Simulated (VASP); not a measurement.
These are PBE GGA, VASP's PBE PAW potentials (set 64) (plane waves; VASP 6.6.1) values and carry that method's errors.

A VASP calculation is set up with these files.

KPOINTS:
```
Regular mesh
0
Gamma
11 11 11
```

File POSCAR:
```
Pb
1.0
  0.0000000000   2.5422660000   2.4744460000
  2.4550720000   0.0000000000   2.4744460000
  2.4550720000   2.5422660000   0.0000000000
Pb
1
Direct
  0.0000000000   0.0000000000   0.0000000000
```

### INCAR
```
ALGO = Normal
EDIFF = 1E-6
ENCUT = 400
GGA = PE
ISIF = 2
ISMEAR = 1
LASPH = .True.
LCHARG = .False.
LMAXMIX = 4
LREAL = .False.
LWAVE = .False.
NELM = 100
PREC = Accurate
SIGMA = 0.1
SYSTEM = Pb
```

POTCAR, in this order: Pb_d (PBE.64 set). Program: vasp_std.

Unless said otherwise, spin-orbit coupling is left out, though it shifts the bands of the heavy elements here.

Problem. Estimate the energy per atom (σ→0), pressure, band gap (on the k-mesh).

Solution. 
| Item | Result |
|---|---|
| energy per atom (σ→0) | -3.560 eV/atom |
| band gap (on the k-mesh) | none (metal, semimetal or under 0.01 eV) |
| pressure | 1.17 GPa |

**OSZICAR**
```
...
DAV:   5    -0.357116873475E+01   -0.39145E-02   -0.39145E-02  6070   0.225E+00    0.517E-01
DAV:   6    -0.356216729100E+01    0.90014E-02   -0.14877E-02  5725   0.234E+00    0.261E-01
DAV:   7    -0.356009395359E+01    0.20733E-02   -0.66322E-03  5673   0.147E+00    0.913E-02
DAV:   8    -0.356005707392E+01    0.36880E-04   -0.39693E-04  5573   0.379E-01    0.102E-02
DAV:   9    -0.356005425951E+01    0.28144E-05   -0.10667E-05  6184   0.607E-02    0.498E-03
DAV:  10    -0.356005323714E+01    0.10224E-05   -0.10187E-06  3324   0.105E-02    0.457E-04
DAV:  11    -0.356005332032E+01   -0.83177E-07   -0.14547E-07  2691   0.808E-03
   1 F= -.35600533E+01 E0= -.35601141E+01  d E =0.182309E-03
```

The compound is Pb in the fcc structure. The cell was not relaxed at this level, and it is strained from cubic to face-centred orthorhombic.
